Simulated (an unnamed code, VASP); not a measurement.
# Sc2CO2: VASP beside the unnamed code

```xyz
5
Lattice="3.4178 0.0000 0.0000 -1.7089 2.9019 0.0000 0.0000 0.0000 34.0000" Properties=species:S:1:pos:R:3 pbc="T T T"
Sc    0.0000    1.9334   18.3075
Sc    1.7089    0.9685   15.6925
C     0.0000    0.0000   17.0000
O     0.0000   -0.0158   19.0322
O     0.0000    0.0158   14.9678
```

Change from the starting cell: strain along x +0.020, atoms relaxed.

Alike in both runs: functional PBE; dispersion D3(BJ); k mesh 9 × 9 × 1; occupations gaussian, width 0.02 eV; no spin polarisation.

The unnamed code relaxed the structure, and its values are those at the end. VASP's run is a single point on that final structure, the one shown.

```csv
,VASP,unnamed code
version,VASP 6.6.1,unnamed code
potentials or method,"VASP PAW PBE potentials, release 64 (Sc_sv, C, O)","scalar-relativistic, plane waves, PAW"
plane-wave cutoff (eV),520,420
valence electrons in the cell,38,38
```

|  | VASP | unnamed code | unnamed code less VASP |
| --- | --- | --- | --- |
| gap on the k mesh at the Fermi level (eV) | 2.04 | 2.05 | +0.007 |
| least direct gap on the mesh (eV) | 2.30 | 2.30 | +0.003 |
| rms of the force components (eV/Å) | 0.024 | 0.000 | -0.0233 |

The unnamed code warned: «stress_scf_threshold_loose».
